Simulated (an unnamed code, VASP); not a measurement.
# KSrBr3: VASP beside the unnamed code, part 2 of 3

One calculation is typed for both programs; each brings its own data sets. How far apart do they land? The cell is generated by rule, not measured, and may not be a known phase. The cell is taken from a series of runs on this material, whose earlier steps may have relaxed, scaled, displaced or heated it; both programs get it as it stands.

VASP 6.6.1 and the unnamed code.

So far: Starting point; VASP: zone-centre phonons, PBE.

## (2) VASP: zone-centre phonons, PBE (continued)

Level of this step: PBE; plane waves and PAW (K_sv, Sr_sv, Br); invented cell (VASP).

From OUTCAR (step 2):

```text
ion  position               nearest neighbor table
   1  0.000  0.000  0.000-
   2  0.500  0.500  0.500-   3 2.97   4 2.97   5 2.97   5 2.97   4 2.97   3 2.97
   3  0.000  0.500  0.500-   2 2.97   2 2.97
   4  0.500  0.000  0.500-   2 2.97   2 2.97
   5  0.500  0.500  0.000-   2 2.97   2 2.97

  LATTYP: Found a simple cubic cell.
 ALAT       =     5.9450342340

 Subroutine GETGRP returns: Found 48 space group operations
 (whereof 48 operations were pure point group operations)

The static configuration has the point symmetry O_h .

 Found     10 irreducible k-points:

   k-points           NKPTS =     10   k-points in BZ     NKDIM =     10   number of bands    NBANDS=     26

   dimension x,y,z NGX =    48 NGY =   48 NGZ =   48
   dimension x,y,z NGXF=    96 NGYF=   96 NGZF=   96

   ENCUT  =  500.0 eV  36.75 Ry    6.06 a.u.  10.84 10.84 10.84*2*pi/ulx,y,z

   NELECT =      40.0000    total number of electrons

 k-points in reciprocal lattice and weights: Automatic mesh
   0.00000000  0.00000000  0.00000000       0.016
   0.25000000  0.00000000  0.00000000       0.094
   0.50000000  0.00000000  0.00000000       0.047
   0.25000000  0.25000000  0.00000000       0.188
   0.50000000  0.25000000  0.00000000       0.188
   0.50000000  0.50000000  0.00000000       0.047
   0.25000000  0.25000000  0.25000000       0.125
   0.50000000  0.25000000  0.25000000       0.188
   0.50000000  0.50000000  0.25000000       0.094
   0.50000000  0.50000000  0.50000000       0.016

 average (electrostatic) potential at core
       1 -38.2454       2 -40.5169       3 -64.9546       4 -64.9546       5 -64.9546

  Total        0.5138501      0.5138501      0.5138501      0.0000000      0.0000000     -0.0000000
  in kB        3.9181760      3.9181760      3.9181760      0.0000000      0.0000000     -0.0000000
  external PRESSURE =       3.9181760 kB  Pullay stress =       0.0000000 kB

  energy-cutoff  :      500.00
  volume of cell :      210.12
      direct lattice vectors                 reciprocal lattice vectors
     5.945034234  0.000000000  0.000000000     0.168207610  0.000000000  0.000000000
     0.000000000  5.945034234  0.000000000     0.000000000  0.168207610  0.000000000
     0.000000000  0.000000000  5.945034234     0.000000000  0.000000000  0.168207610

 POSITION                                       TOTAL-FORCE (eV/Angst)
 -----------------------------------------------------------------------------------
      0.00000      0.00000      0.00000         0.000000      0.000000      0.000000
      2.97252      2.97252      2.97252         0.000000      0.000000      0.000000
      0.00000      2.97252      2.97252         0.000000      0.000000      0.000000
      2.97252      0.00000      2.97252         0.000000      0.000000      0.000000
      2.97252      2.97252      0.00000         0.000000      0.000000      0.000000
 -----------------------------------------------------------------------------------
    total drift:                                0.000000     -0.000000     -0.000000

 MACROSCOPIC STATIC DIELECTRIC TENSOR (including local field effects in DFT)
[...]
2     0.00000    -2.01219    -0.00000
    3    -0.00000    -0.00000    -0.85849
 ion    5
    1    -0.85849    -0.00000     0.00000
    2    -0.00000    -0.85849    -0.00000
    3     0.00000     0.00000    -2.01219

 Eigenvectors and eigenvalues of the dynamical matrix
 ----------------------------------------------------

   1 f  =    5.241945 THz    32.936109 2PiTHz  174.852448 cm-1    21.678931 meV
             X         Y         Z           dx          dy          dz
      0.000000  0.000000  0.000000    -0.003841    0.000071   -0.000000
      2.972517  2.972517  2.972517    -0.638050    0.011790    0.000000
      0.000000  2.972517  2.972517     0.766712    0.000895   -0.000000
      2.972517  0.000000  2.972517    -0.048421   -0.014167   -0.000000
      2.972517  2.972517  0.000000    -0.048421    0.000895   -0.000000

   2 f  =    5.241945 THz    32.936109 2PiTHz  174.852448 cm-1    21.678931 meV
             X         Y         Z           dx          dy          dz
      0.000000  0.000000  0.000000    -0.000071   -0.003841    0.000000
      2.972517  2.972517  2.972517    -0.011790   -0.638050   -0.000000
      0.000000  2.972517  2.972517     0.014167   -0.048421   -0.000000
      2.972517  0.000000  2.972517    -0.000895    0.766712   -0.000000
      2.972517  2.972517  0.000000    -0.000895   -0.048421    0.000000

   3 f  =    5.241945 THz    32.936109 2PiTHz  174.852448 cm-1    21.678931 meV
             X         Y         Z           dx          dy          dz
      0.000000  0.000000  0.000000     0.000000    0.000000   -0.003841
      2.972517  2.972517  2.972517     0.000000    0.000000   -0.638159
      0.000000  2.972517  2.972517    -0.000000    0.000000   -0.048429
      2.972517  0.000000  2.972517     0.000000   -0.000000   -0.048429
      2.972517  2.972517  0.000000     0.000000    0.000000    0.766843

   4 f  =    1.616663 THz    10.157796 2PiTHz   53.926087 cm-1     6.685980 meV
             X         Y         Z           dx          dy          dz
      0.000000  0.000000  0.000000    -0.280820    0.184619    0.017171
      2.972517  2.972517  2.972517     0.496827   -0.326628   -0.030378
      0.000000  2.972517  2.972517     0.368779    0.225215    0.020946
      2.972517  0.000000  2.972517    -0.342569   -0.242446    0.020946
      2.972517  2.972517  0.000000    -0.342569    0.225215   -0.022549

   5 f  =    1.616663 THz    10.157796 2PiTHz   53.926087 cm-1     6.685980 meV
             X         Y         Z           dx          dy          dz
      0.000000  0.000000  0.000000    -0.138716   -0.188511   -0.241787
      2.972517  2.972517  2.972517     0.245416    0.333513    0.427769
      0.000000  2.972517  2.972517     0.182165   -0.229962   -0.294953
      2.972517  0.000000  2.972517    -0.169218    0.247556   -0.294953
      2.972517  2.972517  0.000000    -0.169218   -0.229962    0.317519

   6 f  =    1.616663 THz    10.157796 2PiTHz   53.926087 cm-1     6.685980 meV
             X         Y         Z           dx          dy          dz
      0.000000  0.000000  0.000000    -0.123032   -0.208851    0.233417
      2.972517  2.972517  2.972517     0.217669    0.369499   -0.412961
      0.000000  2.972517  2.972517     0.161568   -0.254775    0.284743
      2.972517  0.000000  2.972517    -0.150085    0.274267    0.284743
      2.972517  2.972517  0.000000    -0.150085   -0.254775   -0.306528

   7 f/i=    0.003480 THz     0.021868 2PiTHz    0.116093 cm-1     0.014394 meV
             X         Y         Z           dx          dy          dz
      0.000000  0.000000  0.000000    -0.272389   -0.188932    0.003384
      2.972517  2.972517  2.972517    -0.399644   -0.277197    0.004964
      0.000000  2.972517  2.972517    -0.382448   -0.266354    0.004770
      2.972517  0.000000  2.972517    -0.384011   -0.265270    0.004770
      2.972517  2.972517  0.000000    -0.384011   -0.266354    0.004751

   8 f/i=    0.003480 THz     0.021868 2PiTHz    0.116093 cm-1     0.014394 meV
             X         Y         Z           dx          dy          dz
      0.000000  0.000000  0.000000    -0.188816    0.271901   -0.017905
      2.972517  2.972517  2.972517    -0.277027    0.398929   -0.026270
      0.000000  2.972517  2.972517    -0.265107    0.383323   -0.025242
      2.972517  0.000000  2.972517    -0.266190    0.381763   -0.025242
      2.972517  2.972517  0.000000    -0.266190    0.383323   -0.025140

   9 f/i=    0.003480 THz     0.021868 2PiTHz    0.116093 cm-1     0.014394 meV
             X         Y         Z           dx          dy          dz
      0.000000  0.000000  0.000000     0.007429   -0.016639   -0.331014
      2.972517  2.972517  2.972517     0.010900   -0.024412   -0.485658
      0.000000  2.972517  2.972517     0.010431   -0.023457   -0.466660
      2.972517  0.000000  2.972517     0.010473   -0.023362   -0.466660
      2.972517  2.972517  0.000000     0.010473   -0.023457   -0.464760

  10 f/i=    0.649212 THz     4.079118 2PiTHz   21.655374 cm-1     2.684923 meV
             X         Y         Z           dx          dy          dz
      0.000000  0.000000  0.000000     0.000000    0.000000   -0.000000
      2.972517  2.972517  2.972517    -0.000000    0.000000   -0.000000
      0.000000  2.972517  2.972517    -0.000000    0.261936   -0.097863
      2.972517  0.000000  2.972517     0.649471    0.000000    0.097863
      2.972517  2.972517  0.000000    -0.649471   -0.261936   -0.000000

  11 f/i=    0.649212 THz     4.079118 2PiTHz   21.655374 cm-1     2.684923 meV
             X         Y         Z           dx          dy          dz
      0.000000  0.000000  0.000000    -0.000000    0.000000   -0.000000
      2.972517  2.972517  2.972517    -0.000000    0.000000   -0.000000
      0.000000  2.972517  2.972517    -0.000000    0.234892    0.666928
      2.972517  0.000000  2.972517     0.005760    0.000000   -0.666928
      2.972517  2.972517  0.000000    -0.005760   -0.234892   -0.000000

  12 f/i=    0.649212 THz     4.079118 2PiTHz   21.655374 cm-1     2.684923 meV
             X         Y         Z           dx          dy          dz
      0.000000  0.000000  0.000000    -0.000000    0.000000   -0.000000
      2.972517  2.972517  2.972517    -0.000000    0.000000   -0.000000
      0.000000  2.972517  2.972517    -0.000000    0.613364   -0.213612
      2.972517  0.000000  2.972517    -0.279561    0.000000    0.213612
      2.972517  2.972517  0.000000     0.279561   -0.613364   -0.000000

  13 f/i=    1.594350 THz    10.017597 2PiTHz   53.181792 cm-1     6.593699 meV
             X         Y         Z           dx          dy          dz
      0.000000  0.000000  0.000000     0.024980    0.006311   -0.881011
      2.972517  2.972517  2.972517     0.001178    0.000298   -0.041558
      0.000000  2.972517  2.972517    -0.000085   -0.002382    0.332588
      2.972517  0.000000  2.972517    -0.009430   -0.000022    0.332588
      2.972517  2.972517  0.000000    -0.009430   -0.002382    0.003011

  14 f/i=    1.594350 THz    10.017597 2PiTHz   53.181792 cm-1     6.593699 meV
             X         Y         Z           dx          dy          dz
      0.000000  0.000000  0.000000    -0.531571    0.702976   -0.010037
      2.972517  2.972517  2.972517    -0.025075    0.033160   -0.000473
      0.000000  2.972517  2.972517     0.001817   -0.265378    0.003789
      2.972517  0.000000  2.972517     0.200672   -0.002402    0.003789
      2.972517  2.972517  0.000000     0.200672   -0.265378    0.000034

  15 f/i=    1.594350 THz    10.017597 2PiTHz   53.181792 cm-1     6.593699 meV
             X         Y         Z           dx          dy          dz
      0.000000  0.000000  0.000000    -0.702604   -0.531629   -0.023730
      2.972517  2.972517  2.972517    -0.033143   -0.025078   -0.001119
      0.000000  2.972517  2.972517     0.002401    0.200694    0.008958
      2.972517  0.000000  2.972517     0.265238    0.001817    0.008958
      2.972517  2.972517  0.000000     0.265238    0.200694    0.000081

 MACROSCOPIC STATIC DIELECTRIC TENSOR IONIC CONTRIBUTION
 ------------------------------------------------------
           1.466803     0.000000     0.000000
           0.000000     1.466803     0.000000
           0.000000     0.000000     1.466803
 ------------------------------------------------------

 ELASTIC MODULI CONTR FROM IONIC RELAXATION (kBar)
 Direction    XX          YY          ZZ          XY          YZ          ZX
 --------------------------------------------------------------------------------
 XX           0.0000      0.0000      0.0000      0.0000      0.0000      0.0000
 YY           0.0000      0.0000      0.0000      0.0000      0.0000      0.0000
 ZZ           0.0000      0.0000      0.0000      0.0000      0.0000      0.0000
 XY           0.0000      0.0000      0.0000      0.0000      0.0000      0.0000
 YZ           0.0000      0.0000      0.0000      0.0000      0.0000      0.0000
 ZX           0.0000      0.0000      0.0000      0.0000      0.0000      0.0000
 --------------------------------------------------------------------------------

 PIEZOELECTRIC TENSOR IONIC CONTR  for field in x, y, z        (C/m^2)
          XX          YY          ZZ          XY          YZ          ZX
  --------------------------------------------------------------------------------
  x     0.00000     0.00000     0.00000     0.00000     0.00000     0.00000
  y     0.00000     0.00000     0.00000     0.00000     0.00000     0.00000
  z     0.00000     0.00000     0.00000     0.00000     0.00000     0.00000
```

With imaginary modes the cell is no minimum, so the ionic parts of its dielectric, piezoelectric and elastic tensors have no meaning.

(Part 2 of 3 ends here.)

[Lines on the potential files, build, host, timing and source positions are cut from VASP's logs without a mark.]

[Logs are printed without paths, hosts, clocks, repeated set-up lines and the standing remarks that a program may print on its own settings, such as how far it seeks lower states.]

[Hosts, paths, dates, database ids (printed as entryN), source tags and the programs' standing remarks are cut or masked in the printed files.]

[VASP runs that did not converge can be left out without a line of their own.]
